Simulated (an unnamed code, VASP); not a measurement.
# Cross-check of SnSeS between VASP and the unnamed code, part 3 of 3

Wanted: the spread between two codes on one cell, functional and k mesh. The cell is taken from a series of runs on this material, whose earlier steps may have relaxed, scaled, displaced or heated it; both programs get it as it stands.

VASP 6.6.1 and the unnamed code.

So far: VASP: zone-centre phonons, PBEsol, pair 1; the unnamed code: zone-centre phonons, PBEsol, pair 1; Differences; VASP: zone-centre phonons, PBEsol, pair 2; the unnamed code: zone-centre phonons, PBEsol, pair 2; Comparison.

## Step 8: VASP: zone-centre phonons, PBEsol, pair 3

Level of this step: PBEsol; plane waves and PAW (Sn_d, S, Se) (VASP).

Second derivatives magnify differences that forces hide, and they need a tight electronic threshold.

The input, INCAR:

```
SYSTEM = SnSeS
PREC = Accurate
ENCUT = 500
EDIFF = 1E-08
NELM = 120
ISMEAR = 0
SIGMA = 0.01
LREAL = .FALSE.
ALGO = Normal
GGA = PS
NBANDS = 19
LORBIT = 11
LWAVE = .FALSE.
LCHARG = .FALSE.
ISIF = 2
IBRION = 8
LASPH = .TRUE.
GGA_COMPAT = .FALSE.
EFERMI = MIDGAP
NELMDL = -8
KPAR = 2
```

The input, POSCAR:

```
SnSeS
1.0
    3.7245322168      0.0000000000      0.0000000000
   -1.8622661084      3.2900503073      0.0000000000
    0.0000000000      0.0000000000     30.0000000000
Sn S Se
1 1 1
Direct
    0.9996655533      0.9993311066      0.3339216616
    0.3332469135      0.6664938271      0.3819419240
    0.6670875331      0.3341750663      0.2808030813
```

The input, KPOINTS:

```
Automatic mesh
0
Gamma
9 9 1
0 0 0
```

The projector-augmented-wave data sets are Sn_d, S and Se (PBE family, release 64).

The run is started by

```
$ mpirun -np 2 vasp_std
```

Numbers of over 12 decimals in the logs are rounded to 6 here.

Output:

```text
[... set-up lines as in an earlier step ...]
 entering main loop
       N       E                     dE             d eps       ncg     rms          rms(c)
DAV:   1     0.179888696696E+03    0.17989E+03   -0.10292E+04  1142   0.992E+02
DAV:   2     0.903828182332E+01   -0.17085E+03   -0.16668E+03  1263   0.219E+02
DAV:   3    -0.132423795052E+02   -0.22281E+02   -0.22213E+02  1220   0.914E+01
DAV:   4    -0.139118032602E+02   -0.66942E+00   -0.66834E+00  1316   0.189E+01
[...]
DAV:  28    -0.135335210114E+02   -0.66293E-07    0.15667E-10  1073   0.696E-05    0.244E-05
DAV:  29    -0.135335210220E+02   -0.10634E-07    0.51298E-10   993   0.405E-05    0.427E-06
DAV:  30    -0.135335210261E+02   -0.41168E-08    0.53572E-10   853   0.178E-05
   1 F= -.13533521E+02 E0= -.13533521E+02  d E =0.000000E+00
 Linear response reoptimize wavefunctions to high precision
DAV:   1    -0.135335210279E+02   -0.17421E-08    0.54729E-10   960   0.124E-05
DAV:   2    -0.135335210280E+02   -0.60027E-10    0.54378E-10   788   0.485E-06
 Linear response DOF=           9
 Linear response progress:
[...]
RMM:  10    -0.788266554256E-01    0.77490E-07    0.85348E-08  2046   0.605E-05    0.803E-06
RMM:  11    -0.788266993309E-01   -0.43905E-07   -0.14641E-08  1990   0.275E-05    0.428E-06
RMM:  12    -0.788267024399E-01   -0.31090E-08   -0.24853E-08  2079   0.145E-05    0.216E-06
 first order change of Fermi-energy   0.44417E+00
 force on displaced ion       3 direction 2 :  -0.000  -3.332   0.132
 Linear response progress:
  Degree of freedom:   9/  9
       N       E                     dE             d eps       ncg     rms          rms(c)
RMM:   1    -0.117449538927E+00   -0.11745E+00    0.55062E-02  2167   0.153E+00
RMM:   2    -0.115758641117E+00    0.16909E-02   -0.23915E-03  1710   0.257E-01    0.104E-01
RMM:   3    -0.115504743359E+00    0.25390E-03   -0.32345E-04  1852   0.984E-02    0.470E-02
RMM:   4    -0.115447671790E+00    0.57072E-04   -0.57488E-05  1924   0.435E-02    0.269E-02
[...]
RMM:  12    -0.115428693980E+00   -0.48704E-06   -0.97010E-08  1890   0.289E-04    0.613E-05
RMM:  13    -0.115429082694E+00   -0.38871E-06    0.12473E-08  2001   0.259E-04    0.353E-05
RMM:  14    -0.115429074722E+00    0.79721E-08    0.43583E-08  2041   0.797E-05    0.342E-05
 first order change of Fermi-energy  -0.14626E+01
 force on displaced ion       3 direction 3 :   0.000   0.136  -9.422
 Linear response finished
```

Parts of OUTCAR (step 8):

```text
  Total       -0.2240116     -0.9754675      0.0208119      0.0000000      0.0007641      0.0000000
  in kB       -0.9763049     -4.2513598      0.0907040      0.0000000      0.0033302      0.0000000
  external PRESSURE =      -1.7123202 kB  Pullay stress =       0.0000000 kB

 POSITION                                       TOTAL-FORCE (eV/Angst)
 -----------------------------------------------------------------------------------
      1.86227      3.28785     10.01765         0.000000     -0.001348      0.008959
     -0.00000      2.19280     11.45826        -0.000000      0.001008      0.008769
      1.86227      1.09945      8.42409         0.000000      0.000340     -0.017727
 -----------------------------------------------------------------------------------
    total drift:                               -0.000000      0.000024      0.000139

[... 1 part as in an earlier step ...]

[... 1 further part left out ...]
```

## Step 9: unnamed code: zone-centre phonons, PBEsol, pair 3

The same cell, functional and mesh now go to the unnamed code, which takes its cutoff from its data sets.

The cell is taken from a series of runs on this material, whose earlier steps may have relaxed, scaled, displaced or heated it; both programs get it as it stands.

The input, input.yaml:

```yaml
crystal:
  lattice:
    - [3.7245322168, 0.0, 0.0]
    - [-1.8622661084, 3.2900503073, 0.0]
    - [0.0, 0.0, 30.0]
  atoms:
    - { symbol: Sn, position: [-0.0003344467, -0.0006688934, 0.3339216616] }
    - { symbol: S, position: [0.3332469135, 0.6664938271, 0.381941924] }
    - { symbol: Se, position: [0.6670875332, 0.3341750663, 0.2808030813] }
  periodic: [true, true, false]
kpoints:
  mp_grid: { grid: [9, 9, 1] }
hamiltonian:
  xc: pbesol
  pseudopotentials: { kind: paw, paw: { folder: soft_1 }, xc_functional: pbe }
scf:
  occupations: { method: fixed }
output:
  eigenvalues: true
phonons:
  method: dfpt
```

The run is started by

```
$ dft run input.yaml --threads 8 --pin off --max-ram 16384MiB --backend cpu --events-out ev --progress --plain --runs-dir out
```

Output:

```text
[...]
Crystal: 3 atoms, lattice volume = 367.617 Å³
Basis set: ecut = 420 eV, 7205 PW (Γ), exchange–correlation on 54×54×432 points (8 copies of the dense FFT grid, shifted against one another)
Bands: 22, of which v1, the nominal top of the filled ones, is band 18 counted from 1 (17 counted from 0)
Symmetry: 2 space group operations
k-points: 25 of 81 (time reversal used)
[...]
k-point 2: bands = [... 14 lower, -8.0407, -7.9074, -7.1165, -6.3279, -4.0736, -2.0232, -0.7915, -0.5447]
  k-point 24: bands = [... 14 lower, -9.5759, -8.4105, -7.5101, -6.7629, -4.1283, -1.2668, -0.5449, -0.2136]
[...]
ASR residual: 8.551e-5 → 0.000e0 eV/Å²; symmetrization residual: 1.717e-5 eV/Å²
  ASR residual per site (eV/Å²): 8.55e-5 5.64e-5 8.43e-5
  Γ frequencies (cm⁻¹): 0.00 0.00 0.00 131.51 133.64 178.68 188.85 217.68 318.43
[...]
[key lines of the parts left out:]
SCF converged after 13 iterations
Free energy (F): -12260.013092 eV
Fermi energy:    -6.223275 eV
```

It took 32 s on 8 threads of Arm Neoverse V2, shared host; peak memory 1.4 GiB.

## Step 10: Differences

What differs besides the data sets and the points named for the pairs above, as far as they apply: the data sets hold 36 valence electrons in the unnamed code (on its PAW soft_1 files) and 26 in VASP. Total energies have different zeros and are not compared.

Both answers:

| quantity | unnamed code | VASP | difference |
| --- | --- | --- | --- |
| optical mode 1 (cm⁻¹) | 131.5 | 131.9 | -0.27 % |
| optical mode 2 (cm⁻¹) | 133.6 | 133.6 | +0.03 % |
| optical mode 3 (cm⁻¹) | 178.7 | 177.4 | +0.71 % |
| optical mode 4 (cm⁻¹) | 188.8 | 187.1 | +0.93 % |
| optical mode 5 (cm⁻¹) | 217.7 | 218.2 | -0.23 % |
| optical mode 6 (cm⁻¹) | 318.4 | 319.0 | -0.19 % |

Modes are paired by rising frequency, not by their patterns, so a pair may set unlike modes beside each other; they are those without the splitting of longitudinal modes. Where the cell holds vacuum, a pressure given here is an average over it and none of the material.

## Step 11: Results

```json
{
 "r.m.s. difference of the optical zone-centre modes, each program's sorted by frequency (zone-centre phonons, PBEsol, pair 1)": "1.0 cm⁻¹",
 "difference in optical mode 3 to 4 (zone-centre phonons, PBEsol, pair 1)": "+0.9 %",
 "r.m.s. difference of the optical zone-centre modes, each program's sorted by frequency (zone-centre phonons, PBEsol, pair 2)": "0.91 cm⁻¹",
 "difference in optical mode 4 (zone-centre phonons, PBEsol, pair 2)": "+0.9 %",
 "r.m.s. difference of the optical zone-centre modes, each program's sorted by frequency (zone-centre phonons, PBEsol, pair 3)": "0.94 cm⁻¹",
 "difference in optical mode 4 (zone-centre phonons, PBEsol, pair 3)": "+0.9 %"
}
```

What this shows: The r.m.s. difference of the optical zone-centre modes, each program's sorted by frequency is 1.0 cm⁻¹ (zone-centre phonons, PBEsol, pair 1). The data sets hold unlike numbers of valence electrons (36 in the unnamed code and 26 in VASP), so part of the differences may come from the potentials. Among the rows given in per cent, the largest difference of the zone-centre phonons, PBEsol, pair 1 pair is in optical mode 3 to 4, +0.9 %. Among the rows given in per cent, the largest difference of the zone-centre phonons, PBEsol, pair 2 pair is in optical mode 4, +0.9 %. Among the rows given in per cent, the largest difference of the zone-centre phonons, PBEsol, pair 3 pair is in optical mode 4, +0.9 %. Such differences can come from data sets, numerical settings and the points named under the comparisons, not from the functional's error against experiment.

[Lines on the potential files, build, host, timing and source positions are cut from VASP's logs without a mark.]

[Logs are printed without paths, hosts, clocks, repeated set-up lines and the standing remarks that a program may print on its own settings, such as how far it seeks lower states.]

[Hosts, paths, dates, database ids (printed as entryN), source tags and the programs' standing remarks are cut or masked in the printed files.]

[VASP runs that did not converge can be left out without a line of their own.]
